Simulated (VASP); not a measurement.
GeBr4:

```xyz
5
Lattice="6.2357 0.0000 0.0000 -3.1179 5.4003 0.0000 0.0000 0.0000 5.7475" Properties=species:S:1:pos:R:3 pbc="T T T"
Ge    0.0000    0.0000    2.8738
Br    3.1179    0.0000    2.8738
Br   -1.5589    2.7001    2.8738
Br    1.5589    2.7001    2.8738
Br    0.0000    0.0000    0.0000
```

The cell was built by a generator and needn't be a form met in nature.

```yaml
Program: VASP 6.6.1
Task: relaxation of cell and atoms
Functional: PBE
Potentials_or_basis: VASP PAW PBE potentials, release 64 (Ge_d, Br)
Cutoff: 520 eV
k_mesh: 3 × 3 × 3
Occupations: gaussian, width 0.15 eV
Spin: no spin polarisation
```

At the start: pressure -2.1 GPa; volume 38.71 Å³/atom.

Question: How do energy, volume and symmetry change on relaxing?

Answer: Over 6 steps the energy falls by 50.2 meV/atom and the volume is 33.75 Å³/atom (-12.8 %); space group P6/mmm (No. 191, to 0.05 Å).

The path:
| step | energy change (eV) | largest force (eV/Å) | pressure (GPa) | volume (Å³) |
| --- | --- | --- | --- | --- |
| 1 | 0.0000 | 0.0000 | -2.15 | 193.55 |
| 2 | -0.1958 | 0.0000 | -1.44 | 179.34 |
| 3 | -0.2460 | 0.0000 | -0.33 | 171.19 |
| 4 | -0.2491 | 0.0000 | 0.27 | 168.17 |
| 5 | -0.2493 | 0.0000 | -0.37 | 168.90 |
| 6 | -0.2512 | 0.0000 | 0.17 | 168.75 |

Final structure:
```cif
data_structure
_symmetry_space_group_name_H-M 'P 1'
_symmetry_Int_Tables_number 1
_cell_length_a 6.0376
_cell_length_b 6.0376
_cell_length_c 5.3453
_cell_angle_alpha 90.000
_cell_angle_beta 90.000
_cell_angle_gamma 120.000
_cell_volume 168.75
loop_
_atom_site_label
_atom_site_type_symbol
_atom_site_fract_x
_atom_site_fract_y
_atom_site_fract_z
_atom_site_occupancy
Ge1 Ge 0.00000 0.00000 0.50000 1
Br1 Br 0.50000 0.00000 0.50000 1
Br2 Br 0.00000 0.50000 0.50000 1
Br3 Br 0.50000 0.50000 0.50000 1
Br4 Br 0.00000 0.00000 0.00000 1
```

Cost: the PBE cell relaxation behind this (5 atoms in its input) took 47 s of wall time on one MPI rank of Intel Xeon Platinum 8488C (Sapphire Rapids). Launch command: `mpirun -np 1 vasp_std > vasp.out`. The host was shared with other jobs, which can slow a run.
